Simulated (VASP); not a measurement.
Computed with PBEsol GGA, VASP's PBE PAW potentials (set 64) (plane waves; VASP).

Input for VASP

**POSCAR**
```
V3Si
1
    4.5843073625    -0.0000000000     0.0000000000
    0.0000000000     4.5843073625     0.0000000000
   -0.0000000000    -0.0000000000     4.5843073625
V Si
6 2
Direct
  0.2500000000   0.0000000000   0.5000000000
  0.5000000000   0.2500000000   0.0000000000
  0.5000000000   0.7500000000   0.0000000000
  0.7500000000   0.0000000000   0.5000000000
  0.0000000000   0.5000000000   0.7500000000
  0.0000000000   0.5000000000   0.2500000000
  0.5000000000   0.5000000000   0.5000000000
  0.0000000000   0.0000000000   0.0000000000
```

**INCAR**
```
# general
SYSTEM  = V3Si
PREC    = Accurate
ENCUT   = 500
LREAL   = .FALSE.
LASPH   = .TRUE.

# electronic loop
EDIFF   = 1E-6
NELM    = 100
ALGO    = Normal
LMAXMIX = 4

# smearing
ISMEAR  = 1
SIGMA   = 0.1

# functional
GGA     = PS

# ions
IBRION  = 2
NSW     = 40
ISIF    = 3
EDIFFG  = -0.02
PSTRESS = 100

# output
LWAVE   = .FALSE.
LCHARG  = .FALSE.
```

File KPOINTS:
```
Regular mesh
0
G
7 7 7
```

POTCAR, in this order: V_sv Si (PBE.64 set). Program: vasp_std.

The resulting files:

OSZICAR:
```
       N       E                     dE             d eps       ncg     rms          rms(c)
DAV:   1     0.133952254211E+04    0.13395E+04   -0.48733E+04  2048   0.187E+03
DAV:   2     0.274091509167E+01   -0.13368E+04   -0.13168E+04  2040   0.646E+02
DAV:   3    -0.809842051589E+02   -0.83725E+02   -0.81715E+02  2638   0.173E+02
DAV:   4    -0.832839386337E+02   -0.22997E+01   -0.22703E+01  2552   0.276E+01
DAV:   5    -0.833256069735E+02   -0.41668E-01   -0.41575E-01  2472   0.372E+00    0.590E+01
DAV:   6    -0.736800522440E+02    0.96456E+01   -0.72795E+01  2330   0.521E+01    0.805E+00
DAV:   7    -0.733654447472E+02    0.31461E+00   -0.28105E+00  2407   0.106E+01    0.733E+00
DAV:   8    -0.732724895235E+02    0.92955E-01   -0.35774E-01  2375   0.222E+00    0.671E-01
DAV:   9    -0.732687890894E+02    0.37004E-02   -0.19161E-02  2616   0.625E-01    0.493E-01
DAV:  10    -0.732679453992E+02    0.84369E-03   -0.29099E-03  2538   0.361E-01    0.138E-01
DAV:  11    -0.732679582387E+02   -0.12840E-04   -0.10710E-04  2552   0.653E-02    0.463E-02
DAV:  12    -0.732679487701E+02    0.94686E-05   -0.10017E-05  2274   0.204E-02    0.204E-02
DAV:  13    -0.732679501842E+02   -0.14141E-05   -0.30250E-06  1840   0.641E-03    0.407E-03
DAV:  14    -0.732679500036E+02    0.18057E-06   -0.71428E-08  1384   0.186E-03
   1 F= -.67254681E+02 E0= -.67252764E+02  d E =-.672547E+02
```

OUTCAR:
```
------------------------ aborting loop because EDIFF is reached ----------------------------------------
  FORCE on cell =-STRESS in cart. coord.  units (eV):
  Direction    XX          YY          ZZ          XY          YZ          ZX
  --------------------------------------------------------------------------------------
  Total        5.9405086      5.9405086      5.9405086     -0.0000000     -0.0000000      0.0000000
  in kB       98.7900092     98.7900092     98.7900092     -0.0000000     -0.0000000      0.0000000
  external PRESSURE =      -1.2099908 kB  Pullay stress =     100.0000000 kB
  volume of cell :       96.34
      direct lattice vectors                 reciprocal lattice vectors
     4.584307362  0.000000000  0.000000000     0.218135461  0.000000000  0.000000000
     0.000000000  4.584307362  0.000000000     0.000000000  0.218135461  0.000000000
     0.000000000  0.000000000  4.584307362     0.000000000  0.000000000  0.218135461
  FREE ENERGIE OF THE ION-ELECTRON SYSTEM (eV)
  ---------------------------------------------------
  free  energy   TOTEN  =       -73.2679500036 eV

  energy  without entropy=      -73.2621990686  energy(sigma->0) =      -73.26603303
  enthalpy is  TOTEN    =       -67.2546814299 eV   P V=        6.0132685737

 reached required accuracy - stopping structural energy minimisation
```
(Selected blocks of OUTCAR.)

OUTCAR:
```
 val. band max:       11.1635803759   @ k =   0.0000   0.0000   0.0000

 cond. band min:      11.1694835359   @ k =   0.2857   0.1429   0.1429


 Fermi energy:        11.1639376489

 k-point     1 :       0.0000    0.0000    0.0000
  band No.  band energies     occupation
      1     -52.2762      2.00000
      2     -52.1675      2.00000
      3     -52.1675      2.00000
      4     -51.8865      2.00000
      5     -51.8865      2.00000
      6     -51.8865      2.00000
      7     -27.0705      2.00000
      8     -27.0705      2.00000
      9     -26.9116      2.00000
     10     -26.3269      2.00000
     11     -26.3269      2.00000
     12     -26.3269      2.00000
     13     -25.9512      2.00000
     14     -25.9512      2.00000
     15     -25.9512      2.00000
     16     -25.9272      2.00000
     17     -25.9272      2.00000
     18     -25.9272      2.00000
     19     -25.8335      2.00000
     20     -25.8335      2.00000
     21     -25.8335      2.00000
     22     -25.3026      2.00000
     23     -25.3026      2.00000
     24     -25.3026      2.00000
     25       0.9573      2.00000
     26       3.3361      2.00000
     27       7.3673      2.00000
     28       7.3673      2.00000
     29       7.3673      2.00000
     30       7.8405      2.00000
     31       7.8405      2.00000
     32       7.8405      2.00000
     33       8.4613      2.00000
     34       8.4613      2.00000
     35       9.1476      2.00000
     36       9.1476      2.00000
     37       9.1476      2.00000
     38       9.2497      2.00000
     39      10.1213      2.00000
     40      10.5010      2.00000
     41      10.5010      2.00000
     42      10.5010      2.00000
     43      11.1636      1.00605
     44      11.1636      1.00605
     45      13.3758      0.00000
     46      13.3758      0.00000
     47      13.3758      0.00000
     48      14.1406      0.00000
     49      14.1622      0.00000
     50      14.3605      0.00000
     51      14.3612      0.00000
...
```

The compound is V3Si in the A15 structure. It was relaxed first under an external pressure of 10 GPa. The run is not spin-polarised, so no magnetic state was tried.
